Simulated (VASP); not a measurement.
Calculation: PBE GGA, VASP's PBE PAW potentials (set 64) (plane waves; VASP).

The input files of a VASP run:

File POSCAR:
```
AuZn
1
    3.1500000000     0.0000000000     0.0000000000
    0.0000000000     3.1500000000     0.0000000000
    0.0000000000     0.0000000000     3.1500000000
Zn Au
1 1
Direct
  0.5035140000   0.5036220000   0.5010980000
 -0.0035140000  -0.0036220000  -0.0010980000
```

**INCAR**
```
ALGO  =  Normal
EDIFF  =  1E-8
ENCUT  =  300
GGA  =  PE
IBRION  =  8
ISIF  =  2
ISMEAR  =  -1
LASPH  =  .TRUE.
LCHARG  =  .FALSE.
LEPSILON  =  .FALSE.
LMAXMIX  =  6
LREAL  =  .FALSE.
LWAVE  =  .FALSE.
NELM  =  100
NSW  =  1
PREC  =  Accurate
SIGMA  =  0.136
SYSTEM  =  AuZn
```

### KPOINTS
```
Automatic mesh
0
Gamma
  6 6 6
```

POTCAR, in this order: Zn Au (PBE.64 set). Program: vasp_std.

The resulting files:

File OSZICAR:
```
...
   1 F= -.47211422E+01 E0= -.47002089E+01  d E =-.418667E-01
 Linear response reoptimize wavefunctions
DAV:   1    -0.472114220367E+01   -0.45475E-11   -0.25946E-10  2002   0.188E-04
 Linear response DOF=           6
 Linear response progress:
  Degree of freedom:   1/  6
       N       E                     dE             d eps       ncg     rms          rms(c)
RMM:   1    -0.206128779337E+00   -0.20613E+00    0.15664E-02  5269   0.217E+00
RMM:   2    -0.206501399268E+00   -0.37262E-03   -0.51425E-04  4972   0.243E-01    0.513E-02
RMM:   3    -0.206257453524E+00    0.24395E-03   -0.41054E-05  5523   0.470E-02    0.291E-02
RMM:   4    -0.205978133999E+00    0.27932E-03   -0.22491E-05  5680   0.304E-02    0.683E-03
RMM:   5    -0.205889310697E+00    0.88823E-04   -0.13673E-06  5755   0.854E-03    0.649E-04
RMM:   6    -0.205888031318E+00    0.12794E-05   -0.60066E-08  5764   0.150E-03    0.307E-04
RMM:   7    -0.205888994860E+00   -0.96354E-06   -0.81702E-09  5786   0.446E-04    0.107E-04
RMM:   8    -0.205889173278E+00   -0.17842E-06   -0.20780E-09  5912   0.229E-04    0.292E-05
RMM:   9    -0.205889126024E+00    0.47254E-07   -0.13040E-09  5905   0.685E-05    0.696E-06
RMM:  10    -0.205889123328E+00    0.26960E-08    0.16022E-09  5998   0.294E-05    0.131E-06
 Linear response progress:
  Degree of freedom:   2/  6
       N       E                     dE             d eps       ncg     rms          rms(c)
RMM:   1    -0.206129341518E+00   -0.20613E+00    0.15654E-02  5270   0.217E+00
RMM:   2    -0.206501358095E+00   -0.37202E-03   -0.51421E-04  4971   0.243E-01    0.514E-02
RMM:   3    -0.206257426518E+00    0.24393E-03   -0.41046E-05  5521   0.470E-02    0.291E-02
RMM:   4    -0.205978083794E+00    0.27934E-03   -0.22497E-05  5682   0.304E-02    0.683E-03
RMM:   5    -0.205889349214E+00    0.88735E-04   -0.13662E-06  5755   0.854E-03    0.653E-04
RMM:   6    -0.205887992334E+00    0.13569E-05   -0.59670E-08  5760   0.150E-03    0.306E-04
RMM:   7    -0.205888968251E+00   -0.97592E-06   -0.77339E-09  5807   0.446E-04    0.108E-04
RMM:   8    -0.205889146986E+00   -0.17873E-06   -0.17839E-09  5898   0.230E-04    0.292E-05
RMM:   9    -0.205889101000E+00    0.45986E-07   -0.70828E-10  5928   0.680E-05    0.706E-06
RMM:  10    -0.205889097987E+00    0.30131E-08    0.42704E-09  5978   0.291E-05    0.131E-06
 Linear response progress:
  Degree of freedom:   3/  6
       N       E                     dE             d eps       ncg     rms          rms(c)
RMM:   1    -0.206124416970E+00   -0.20612E+00    0.15765E-02  5264   0.216E+00
RMM:   2    -0.206501485431E+00   -0.37707E-03   -0.51345E-04  4971   0.242E-01    0.512E-02
RMM:   3    -0.206257509499E+00    0.24398E-03   -0.40762E-05  5506   0.468E-02    0.289E-02
RMM:   4    -0.205978303422E+00    0.27921E-03   -0.22515E-05  5691   0.304E-02    0.681E-03
RMM:   5    -0.205888241394E+00    0.90062E-04   -0.14252E-06  5740   0.864E-03    0.597E-04
RMM:   6    -0.205888504657E+00   -0.26326E-06   -0.70788E-08  5779   0.156E-03    0.309E-04
RMM:   7    -0.205889264278E+00   -0.75962E-06   -0.90288E-09  5832   0.509E-04    0.615E-05
RMM:   8    -0.205889324644E+00   -0.60366E-07   -0.10655E-09  5915   0.158E-04    0.285E-05
RMM:   9    -0.205889277602E+00    0.47042E-07   -0.37852E-10  5928   0.671E-05    0.463E-06
RMM:  10    -0.205889276179E+00    0.14232E-08   -0.14577E-09  5886   0.237E-05    0.155E-06
 Linear response progress:
  Degree of freedom:   4/  6
       N       E                     dE             d eps       ncg     rms          rms(c)
RMM:   1    -0.284961563856E+00   -0.28496E+00   -0.26362E-01  5796   0.390E+00
RMM:   2    -0.282253107605E+00    0.27085E-02   -0.11741E-02  5276   0.869E-01    0.936E-02
RMM:   3    -0.282021165941E+00    0.23194E-03   -0.36432E-04  5415   0.170E-01    0.530E-02
RMM:   4    -0.281986202816E+00    0.34963E-04   -0.43389E-04  5472   0.130E-01    0.139E-02
RMM:   5    -0.281981076005E+00    0.51268E-05   -0.24543E-05  5316   0.349E-02    0.680E-03
RMM:   6    -0.281953109703E+00    0.27966E-04   -0.13174E-06  5578   0.968E-03    0.225E-03
RMM:   7    -0.281931564967E+00    0.21545E-04   -0.14986E-07  5316   0.262E-03    0.787E-04
RMM:   8    -0.281917275417E+00    0.14290E-04   -0.51796E-08  5556   0.154E-03    0.122E-04
RMM:   9    -0.281917573917E+00   -0.29850E-06   -0.29134E-09  5635   0.387E-04    0.330E-05
RMM:  10    -0.281917515297E+00    0.58620E-07   -0.13652E-09  5615   0.119E-04    0.517E-06
RMM:  11    -0.281917476521E+00    0.38776E-07   -0.30039E-10  5831   0.332E-05    0.263E-06
RMM:  12    -0.281917476997E+00   -0.47675E-09    0.59492E-10  5977   0.195E-05    0.116E-06
 Linear response progress:
  Degree of freedom:   5/  6
       N       E                     dE             d eps       ncg     rms          rms(c)
RMM:   1    -0.284961330987E+00   -0.28496E+00   -0.26362E-01  5797   0.390E+00
RMM:   2    -0.282253157840E+00    0.27082E-02   -0.11738E-02  5274   0.868E-01    0.937E-02
RMM:   3    -0.282021186530E+00    0.23197E-03   -0.36433E-04  5415   0.170E-01    0.530E-02
RMM:   4    -0.281986165522E+00    0.35021E-04   -0.43365E-04  5470   0.130E-01    0.139E-02
RMM:   5    -0.281981069102E+00    0.50964E-05   -0.24431E-05  5314   0.348E-02    0.680E-03
RMM:   6    -0.281953088002E+00    0.27981E-04   -0.12949E-06  5577   0.963E-03    0.223E-03
RMM:   7    -0.281931951755E+00    0.21136E-04   -0.13801E-07  5282   0.253E-03    0.820E-04
RMM:   8    -0.281917238988E+00    0.14713E-04   -0.54341E-08  5541   0.158E-03    0.123E-04
RMM:   9    -0.281917555131E+00   -0.31614E-06   -0.30426E-09  5658   0.387E-04    0.314E-05
RMM:  10    -0.281917520234E+00    0.34897E-07   -0.97393E-10  5618   0.116E-04    0.527E-06
RMM:  11    -0.281917479658E+00    0.40576E-07   -0.20320E-09  5809   0.321E-05    0.271E-06
RMM:  12    -0.281917477868E+00    0.17903E-08    0.63830E-09  5999   0.183E-05    0.114E-06
 Linear response progress:
  Degree of freedom:   6/  6
       N       E                     dE             d eps       ncg     rms          rms(c)
RMM:   1    -0.284951534986E+00   -0.28495E+00   -0.26349E-01  5789   0.389E+00
RMM:   2    -0.282253763644E+00    0.26978E-02   -0.11671E-02  5274   0.865E-01    0.935E-02
RMM:   3    -0.282020774432E+00    0.23299E-03   -0.36429E-04  5405   0.169E-01    0.529E-02
RMM:   4    -0.281985750893E+00    0.35024E-04   -0.43133E-04  5448   0.129E-01    0.138E-02
RMM:   5    -0.281980546172E+00    0.52047E-05   -0.26063E-05  5276   0.356E-02    0.673E-03
RMM:   6    -0.281953377164E+00    0.27169E-04   -0.16387E-06  5584   0.103E-02    0.237E-03
RMM:   7    -0.281925355553E+00    0.28022E-04   -0.31792E-07  5370   0.372E-03    0.311E-04
RMM:   8    -0.281917666035E+00    0.76895E-05   -0.15409E-08  5651   0.901E-04    0.874E-05
RMM:   9    -0.281917760935E+00   -0.94899E-07   -0.29464E-09  5631   0.262E-04    0.417E-05
RMM:  10    -0.281917324398E+00    0.43654E-06   -0.15504E-09  5653   0.107E-04    0.546E-06
RMM:  11    -0.281917307495E+00    0.16902E-07   -0.23559E-09  5812   0.355E-05    0.218E-06
RMM:  12    -0.281917332451E+00   -0.24955E-07   -0.63210E-09  5696   0.174E-05    0.446E-07
RMM:  13    -0.281917333846E+00   -0.13952E-08   -0.86169E-10  4774   0.141E-05    0.222E-07
 Linear response finished
```

**OUTCAR**
```
------------------------ aborting loop because EDIFF is reached ----------------------------------------

   1 f  =    4.271626 THz    26.839419 2PiTHz  142.486113 cm-1    17.666019 meV
             X         Y         Z           dx          dy          dz
      1.586069  1.586409  1.578459     0.603103    0.603932    0.142216
      3.138931  3.138591  3.146541    -0.349360   -0.349827   -0.082921

   2 f  =    4.233133 THz    26.597558 2PiTHz  141.202115 cm-1    17.506823 meV
             X         Y         Z           dx          dy          dz
      1.586069  1.586409  1.578459     0.114207    0.087322   -0.851680
      3.138931  3.138591  3.146541    -0.066077   -0.050424    0.497056

   3 f  =    4.221738 THz    26.525961 2PiTHz  140.822014 cm-1    17.459697 meV
             X         Y         Z           dx          dy          dz
      1.586069  1.586409  1.578459     0.608982   -0.612610    0.018830
      3.138931  3.138591  3.146541    -0.354889    0.356972   -0.011002

   4 f/i=    0.009756 THz     0.061301 2PiTHz    0.325435 cm-1     0.040349 meV
             X         Y         Z           dx          dy          dz
      1.586069  1.586409  1.578459    -0.353187   -0.355392    0.013233
      3.138931  3.138591  3.146541    -0.609753   -0.613559    0.022960

   5 f/i=    0.020700 THz     0.130059 2PiTHz    0.690462 cm-1     0.085606 meV
             X         Y         Z           dx          dy          dz
      1.586069  1.586409  1.578459     0.356940   -0.355008   -0.007620
      3.138931  3.138591  3.146541     0.612526   -0.609217   -0.013077

   6 f/i=    0.023524 THz     0.147804 2PiTHz    0.784668 cm-1     0.097286 meV
             X         Y         Z           dx          dy          dz
      1.586069  1.586409  1.578459    -0.014734   -0.003999   -0.503814
      3.138931  3.138591  3.146541    -0.025461   -0.007070   -0.863273

 ELASTIC MODULI CONTR FROM IONIC RELAXATION (kBar)
 Direction    XX          YY          ZZ          XY          YZ          ZX
 --------------------------------------------------------------------------------
 XX          -6.1019     -3.5481     -6.7011     -4.6291     -1.8398     -1.2718
 YY          -3.5481     -5.8303     -6.4869     -4.5845     -1.2749     -1.8644
 ZZ          -6.7011     -6.4869     -9.6971     -6.9329     -1.1510     -1.1668
 XY          -4.6291     -4.5845     -6.9329     -5.0015     -0.5049     -0.5431
 YZ          -1.8398     -1.2749     -1.1510     -0.5049     -2.3997     -2.2656
 ZX          -1.2718     -1.8644     -1.1668     -0.5431     -2.2656     -2.4090
 --------------------------------------------------------------------------------
```
(Selected blocks of OUTCAR.)

**OUTCAR**
```
 val. band max:        6.6069464490   @ k =   0.1667   0.3333   0.0000

 cond. band min:       7.2104717720   @ k =   0.1667  -0.1667   0.3333


 Fermi energy:         7.0994666772

 k-point     1 :       0.0000    0.0000    0.0000
  band No.  band energies     occupation
      1      -3.5335      2.00000
      2      -1.0299      2.00000
      3      -1.0290      2.00000
      4      -0.3385      2.00000
      5      -0.3367      2.00000
      6      -0.3364      2.00000
      7       1.6385      2.00000
      8       1.6397      2.00000
      9       3.3125      2.00000
     10       3.3125      2.00000
     11       3.3134      2.00000
     12      12.0547      0.00000
     13      12.0568      0.00000
     14      12.0576      0.00000
     15      15.8718      0.00000

 k-point     2 :       0.1667    0.0000    0.0000
  band No.  band energies     occupation
      1      -3.0482      2.00000
      2      -0.9263      2.00000
      3      -0.8935      2.00000
      4      -0.3422      2.00000
      5      -0.3413      2.00000
      6      -0.2989      2.00000
      7       1.5627      2.00000
      8       1.7633      2.00000
      9       2.9809      2.00000
     10       2.9810      2.00000
     11       3.2753      2.00000
     12       9.3392      0.00000
     13      12.9414      0.00000
     14      12.9432      0.00000
     15      17.0605      0.00000

 k-point     3 :       0.0000    0.1667    0.0000
  band No.  band energies     occupation
      1      -3.0482      2.00000
      2      -0.9263      2.00000
      3      -0.8935      2.00000
      4      -0.3421      2.00000
      5      -0.3413      2.00000
      6      -0.2989      2.00000
      7       1.5628      2.00000
      8       1.7632      2.00000
      9       2.9808      2.00000
     10       2.9810      2.00000
     11       3.2753      2.00000
     12       9.3393      0.00000
     13      12.9413      0.00000
     14      12.9431      0.00000
     15      17.0606      0.00000
...
```

At this cut-off the stress carries a Pulay error, which pulls relaxed volumes low. Unless said otherwise, spin-orbit coupling is left out, though it shifts the bands of the heavy elements here.

The structure is a typed AuZn crystal of the B2 (CsCl) type, with the atoms shifted slightly off their ideal sites. Forces of up to 0.12 eV/Å remain, so these are not phonons at equilibrium: in ideal B2 the three optical modes would be degenerate here. The three tiny imaginary modes are the acoustic ones, zero but for numerical noise. The cell was not relaxed at this level. The k-mesh is coarse (spacing up to 0.33 per Å, 2π included), so the numbers may not be converged in it. The run is one of a series of settings (EDIFF = 1E-8, IBRION = 8, LEPSILON = .FALSE., NSW = 1 against the base run), some of them coarse on purpose. The electron count is odd and the run is not spin-polarised, which forces a metal.
